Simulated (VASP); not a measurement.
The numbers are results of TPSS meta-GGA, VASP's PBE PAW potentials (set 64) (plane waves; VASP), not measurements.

VASP ran on this input.

KPOINTS:
```
Automatic mesh
0
Gamma
4 4 4
0 0 0
```

### INCAR
```
SYSTEM = CsSnI3
PREC = Accurate
ENCUT = 520
EDIFF = 1E-6
NELM = 100
ALGO = Normal
LREAL = .FALSE.
LASPH = .TRUE.
ISMEAR = 0
SIGMA = 0.05
METAGGA = TPSS
LMIXTAU = .TRUE.
LMAXMIX = 4
LWAVE = .FALSE.
LCHARG = .FALSE.
IBRION = 2
ISIF = 3
NSW = 60
EDIFFG = -0.02
```

**POSCAR**
```
CsSnI3
1
    6.0888277484     0.0000000000    -0.0000000000
    0.0000000000     6.0888277484     0.0000000000
   -0.0000000000     0.0000000000     6.0888277484
Cs Sn I
1 1 3
Direct
  0.0000000000   0.0000000000   0.0000000000
  0.5000000000   0.5000000000   0.5000000000
  0.5000000000   0.0000000000   0.5000000000
  0.0000000000   0.5000000000   0.5000000000
  0.5000000000   0.5000000000   0.0000000000
```

POTCAR, in this order: Cs_sv Sn_d I (PBE.64 set). Program: vasp_std.

The resulting files:

OSZICAR:
```
       N       E                     dE             d eps       ncg     rms          rms(c)
DAV:   1     0.326659126097E+03    0.32666E+03   -0.18568E+04   520   0.157E+03
DAV:   2    -0.702636988397E+01   -0.33369E+03   -0.32603E+03   616   0.330E+02
DAV:   3    -0.529162548071E+02   -0.45890E+02   -0.45479E+02   636   0.133E+02
DAV:   4    -0.547901854264E+02   -0.18739E+01   -0.18705E+01   610   0.308E+01
DAV:   5    -0.548424020906E+02   -0.52217E-01   -0.52195E-01   820   0.503E+00    0.622E+00
DAV:   6    -0.556384445035E+02   -0.79604E+00   -0.63291E+00   526   0.283E+01    0.286E+00
DAV:   7    -0.536244911629E+02    0.20140E+01   -0.17071E+00   600   0.846E+00    0.117E+00
DAV:   8    -0.535722373037E+02    0.52254E-01   -0.34336E-01   580   0.515E+00    0.125E+00
DAV:   9    -0.537123097140E+02   -0.14007E+00   -0.34374E-01   594   0.419E+00    0.533E-01
DAV:  10    -0.537547173692E+02   -0.42408E-01   -0.65855E-02   564   0.215E+00    0.472E-01
DAV:  11    -0.537609690946E+02   -0.62517E-02   -0.60732E-03   606   0.741E-01    0.312E-01
DAV:  12    -0.537614758037E+02   -0.50671E-03   -0.71897E-03   572   0.660E-01    0.579E-02
DAV:  13    -0.537598067873E+02    0.16690E-02   -0.50180E-03   556   0.699E-01    0.507E-02
DAV:  14    -0.537635207238E+02   -0.37139E-02   -0.80692E-04   586   0.290E-01    0.619E-02
DAV:  15    -0.537636560053E+02   -0.13528E-03   -0.40675E-04   556   0.168E-01    0.769E-03
DAV:  16    -0.537642062988E+02   -0.55029E-03   -0.18164E-04   676   0.144E-01    0.119E-02
DAV:  17    -0.537642074004E+02   -0.11016E-05   -0.83105E-06   650   0.264E-02    0.124E-02
DAV:  18    -0.537642079208E+02   -0.52043E-06   -0.20216E-06   482   0.132E-02
   1 F= -.53764208E+02 E0= -.53764077E+02  d E =-.537642E+02
       N       E                     dE             d eps       ncg     rms          rms(c)
DAV:   1    -0.556198637362E+02   -0.18557E+01   -0.42136E+01   630   0.630E+01    0.691E+00
DAV:   2    -0.542030792751E+02    0.14168E+01   -0.26387E+00   586   0.147E+01    0.309E+00
DAV:   3    -0.538892463541E+02    0.31383E+00   -0.88230E-01   614   0.764E+00    0.121E+00
DAV:   4    -0.538960117213E+02   -0.67654E-02   -0.77474E-02   530   0.203E+00    0.105E+00
DAV:   5    -0.613571738632E+07   -0.61357E+07   -0.60235E+07   824   0.590E+03    0.368E+02
DAV:   6     0.983064195026E+03    0.61367E+07   -0.63620E+04   624   0.201E+03    0.419E+02
DAV:   7     0.167093124088E+03   -0.81597E+03   -0.82853E+03   786   0.453E+02    0.186E+02
DAV:   8    -0.323405099026E+02   -0.19943E+03   -0.19472E+03   824   0.165E+02    0.588E+01
DAV:   9    -0.530431941158E+02   -0.20703E+02   -0.20606E+02   652   0.553E+01    0.330E+00
DAV:  10    -0.538784375692E+02   -0.83524E+00   -0.66812E+00   658   0.152E+01    0.228E+00
DAV:  11    -0.539064480585E+02   -0.28010E-01   -0.33877E-01   744   0.224E+00    0.232E+00
DAV:  12    -0.539014250180E+02    0.50230E-02   -0.65069E-03   634   0.552E-01    0.199E+00
DAV:  13    -0.538994449934E+02    0.19800E-02   -0.57598E-03   630   0.590E-01    0.154E+00
DAV:  14    -0.539000653256E+02   -0.62033E-03   -0.13650E-03   636   0.322E-01    0.148E+00
DAV:  15    -0.539045767375E+02   -0.45114E-02   -0.33935E-04   630   0.106E-01    0.148E+00
DAV:  16    -0.539053481785E+02   -0.77144E-03   -0.38002E-05   638   0.397E-02    0.144E+00
DAV:  17    -0.539075371076E+02   -0.21889E-02   -0.84895E-05   584   0.727E-02    0.137E+00
DAV:  18    -0.539095035309E+02   -0.19664E-02   -0.50903E-05   566   0.398E-02    0.130E+00
DAV:  19    -0.539168225228E+02   -0.73190E-02   -0.13483E-03   540   0.272E-01    0.882E-01
DAV:  20    -0.539158063473E+02    0.10162E-02   -0.64276E-05   600   0.650E-02    0.797E-01
DAV:  21    -0.539117862771E+02    0.40201E-02   -0.18178E-04   548   0.106E-01    0.684E-01
DAV:  22    -0.539102369525E+02    0.15493E-02   -0.56425E-05   568   0.521E-02    0.656E-01
DAV:  23    -0.538989140035E+02    0.11323E-01   -0.16979E-03   548   0.309E-01    0.623E-01
DAV:  24    -0.538977835302E+02    0.11305E-02   -0.58967E-05   596   0.440E-02    0.643E-01
DAV:  25    -0.538925252830E+02    0.52582E-02   -0.48598E-04   540   0.137E-01    0.694E-01
DAV:  26    -0.538903022463E+02    0.22230E-02   -0.23102E-04   546   0.111E-01    0.733E-01
DAV:  27    -0.538884547598E+02    0.18475E-02   -0.13076E-04   540   0.715E-02    0.736E-01
DAV:  28    -0.538887650898E+02   -0.31033E-03   -0.12012E-03   536   0.326E-01    0.679E-01
DAV:  29    -0.538956588173E+02   -0.68937E-02   -0.29148E-03   520   0.428E-01    0.613E-01
DAV:  30    -0.538931271984E+02    0.25316E-02   -0.19619E-03   524   0.328E-01    0.588E-01
DAV:  31    -0.538930303255E+02    0.96873E-04   -0.17524E-03   520   0.394E-01    0.561E-01
DAV:  32    -0.538910236923E+02    0.20066E-02   -0.32002E-03   520   0.437E-01    0.551E-01
DAV:  33    -0.538906953669E+02    0.32833E-03   -0.36141E-04   532   0.166E-01    0.536E-01
DAV:  34    -0.538904103064E+02    0.28506E-03   -0.19356E-04   556   0.810E-02    0.514E-01
DAV:  35    -0.539812189176E+02   -0.90809E-01   -0.15537E+02   520   0.392E+03    0.499E-01
DAV:  36    -0.538901441230E+02    0.91075E-01   -0.16135E-01   520   0.392E+00    0.504E-01
DAV:  37    -0.538902142772E+02   -0.70154E-04   -0.98916E-05   560   0.847E-02    0.508E-01
DAV:  38    -0.538902399461E+02   -0.25669E-04   -0.35998E-06   432   0.114E-02    0.507E-01
DAV:  39    -0.538902096861E+02    0.30260E-04   -0.24431E-07   354   0.420E-03    0.507E-01
DAV:  40    -0.538902092805E+02    0.40565E-06   -0.31879E-08   308   0.149E-03
   2 F= -.53890209E+02 E0= -.53890209E+02  d E =-.126001E+00
       N       E                     dE             d eps       ncg     rms          rms(c)
DAV:   1    -0.541975205813E+02   -0.30731E+00   -0.68486E+00   610   0.238E+01    0.304E+00
DAV:   2    -0.539495075052E+02    0.24801E+00   -0.46007E-01   606   0.597E+00    0.123E+00
DAV:   3    -0.538996327464E+02    0.49875E-01   -0.14943E-01   584   0.310E+00    0.520E-01
DAV:   4    -0.539006711359E+02   -0.10384E-02   -0.11663E-02   534   0.797E-01    0.463E-01
DAV:   5    -0.538958073542E+02    0.48638E-02   -0.93862E-03   524   0.887E-01    0.274E-01
DAV:   6    -0.539007437637E+02   -0.49364E-02   -0.10448E-02   524   0.949E-01    0.414E-02
DAV:   7    -0.539007191441E+02    0.24620E-04   -0.54957E-04   536   0.242E-01    0.237E-02
DAV:   8    -0.539009476396E+02   -0.22850E-03   -0.14682E-04   544   0.108E-01    0.113E-02
DAV:   9    -0.539009970337E+02   -0.49394E-04   -0.15170E-04   534   0.962E-02    0.739E-03
DAV:  10    -0.539010085750E+02   -0.11541E-04   -0.11547E-05   568   0.278E-02    0.370E-03
DAV:  11    -0.539010098934E+02   -0.13184E-05   -0.55867E-06   456   0.221E-02    0.237E-03
DAV:  12    -0.539010126456E+02   -0.27523E-05   -0.25502E-06   446   0.130E-02    0.245E-03
DAV:  13    -0.539010128542E+02   -0.20858E-06   -0.23695E-07   324   0.487E-03
   3 F= -.53901013E+02 E0= -.53901013E+02  d E =-.136805E+00
       N       E                     dE             d eps       ncg     rms          rms(c)
DAV:   1    -0.539101756136E+02   -0.91630E-02   -0.19546E-01   610   0.385E+00    0.500E-01
DAV:   2    -0.539029136500E+02    0.72620E-02   -0.13631E-02   620   0.104E+00    0.209E-01
DAV:   3    -0.539015016873E+02    0.14120E-02   -0.40374E-03   602   0.505E-01    0.886E-02
DAV:   4    -0.539015126391E+02   -0.10952E-04   -0.38905E-04   538   0.147E-01    0.679E-02
DAV:   5    -0.539014213768E+02    0.91262E-04   -0.31500E-04   524   0.163E-01    0.413E-02
DAV:   6    -0.539015479713E+02   -0.12659E-03   -0.25327E-04   528   0.146E-01    0.412E-03
DAV:   7    -0.539015493688E+02   -0.13974E-05   -0.12699E-05   558   0.341E-02    0.489E-03
DAV:   8    -0.539015531779E+02   -0.38091E-05   -0.26734E-06   452   0.136E-02    0.226E-03
DAV:   9    -0.539015534885E+02   -0.31061E-06   -0.87632E-07   318   0.768E-03
   4 F= -.53901553E+02 E0= -.53901553E+02  d E =-.137346E+00
```

**OUTCAR**
```
------------------------ aborting loop because EDIFF is reached ----------------------------------------
  FORCE on cell =-STRESS in cart. coord.  units (eV):
  Direction    XX          YY          ZZ          XY          YZ          ZX
  --------------------------------------------------------------------------------------
  Total       -0.0407766     -0.0407766     -0.0407766     -0.0000000      0.0000000     -0.0000000
  in kB       -0.2604375     -0.2604375     -0.2604375     -0.0000000      0.0000000     -0.0000000
  external PRESSURE =      -0.2604375 kB  Pullay stress =       0.0000000 kB
  volume of cell :      250.85
      direct lattice vectors                 reciprocal lattice vectors
     6.306758401 -0.000000000 -0.000000000     0.158560062 -0.000000000 -0.000000000
     0.000000000  6.306758401 -0.000000000     0.000000000  0.158560062 -0.000000000
     0.000000000  0.000000000  6.306758401     0.000000000  0.000000000  0.158560062
 POSITION                                       TOTAL-FORCE (eV/Angst)
 -----------------------------------------------------------------------------------
      0.00000      0.00000      0.00000         0.000000      0.000000      0.000000
      3.15338      3.15338      3.15338        -0.000000      0.000000      0.000000
      3.15338      0.00000      3.15338        -0.000000     -0.000000      0.000000
      0.00000      3.15338      3.15338        -0.000000     -0.000000      0.000000
      3.15338      3.15338     -0.00000        -0.000000     -0.000000      0.000000
 -----------------------------------------------------------------------------------
    total drift:                                0.000000     -0.000000     -0.000000
  FREE ENERGIE OF THE ION-ELECTRON SYSTEM (eV)
  ---------------------------------------------------
  free  energy   TOTEN  =       -53.9015534885 eV

  energy  without entropy=      -53.9015534885  energy(sigma->0) =      -53.90155349

 reached required accuracy - stopping structural energy minimisation
```
(Selected blocks of OUTCAR.)

### CONTCAR
```
CsSnI3
   1.00000000000000
     6.3067584009089321   -0.0000000000000000   -0.0000000000000000
     0.0000000000000000    6.3067584009089321   -0.0000000000000000
     0.0000000000000000    0.0000000000000000    6.3067584009089321
  Cs              Sn              I
     1     1     3
Direct
     0.0000000000000000    0.0000000000000000    0.0000000000000000
     0.5000000000000000    0.5000000000000000    0.5000000000000000
     0.5000000000000000    0.0000000000000000    0.5000000000000000
     0.0000000000000000    0.5000000000000000    0.5000000000000000
     0.5000000000000000    0.5000000000000000    0.0000000000000000
```

**OUTCAR**
```
 val. band max:        2.2629491009   @ k =   0.5000   0.5000   0.5000

 cond. band min:       2.8741494545   @ k =   0.5000   0.5000   0.5000


 Fermi energy:         2.4888265328

 k-point     1 :       0.0000    0.0000    0.0000
  band No.  band energies     occupation
      1     -20.0593      2.00000
      2     -19.8043      2.00000
      3     -19.8043      2.00000
      4     -19.7833      2.00000
      5     -19.7833      2.00000
      6     -19.7833      2.00000
      7     -10.7437      2.00000
      8     -10.0961      2.00000
      9     -10.0961      2.00000
     10      -6.7482      2.00000
     11      -6.7482      2.00000
     12      -6.7482      2.00000
     13      -3.8397      2.00000
     14      -2.0826      2.00000
     15      -2.0826      2.00000
     16      -2.0826      2.00000
     17       0.1682      2.00000
     18       0.1682      2.00000
     19       0.1682      2.00000
     20       0.3142      2.00000
     21       0.3142      2.00000
     22       0.3142      2.00000
     23       5.0313      0.00000
     24       5.9776      0.00000
     25       5.9776      0.00000
     26       6.1640      0.00000

 k-point     2 :       0.2500    0.0000    0.0000
  band No.  band energies     occupation
      1     -20.0592      2.00000
      2     -19.8043      2.00000
      3     -19.8037      2.00000
      4     -19.7834      2.00000
      5     -19.7834      2.00000
      6     -19.7834      2.00000
      7     -10.6727      2.00000
      8     -10.1776      2.00000
      9     -10.0949      2.00000
     10      -6.7458      2.00000
     11      -6.7458      2.00000
     12      -6.7408      2.00000
     13      -4.3322      2.00000
     14      -2.0283      2.00000
     15      -2.0283      2.00000
     16      -1.1401      2.00000
     17       0.0695      2.00000
     18       0.0695      2.00000
     19       0.1011      2.00000
     20       0.2477      2.00000
     21       0.2477      2.00000
     22       0.3239      2.00000
...
```

Energy and stress use the plane-wave basis of the starting cell. Unless said otherwise, spin-orbit coupling is left out, though it shifts the bands of the heavy elements here.

The compound is CsSnI3 in the cubic perovskite structure, the ideal cubic form; the compound distorts at low or room temperature. This run relaxes it. Symmetry was kept, so distortions that lower it aren't found. The start is the result of an earlier pass.
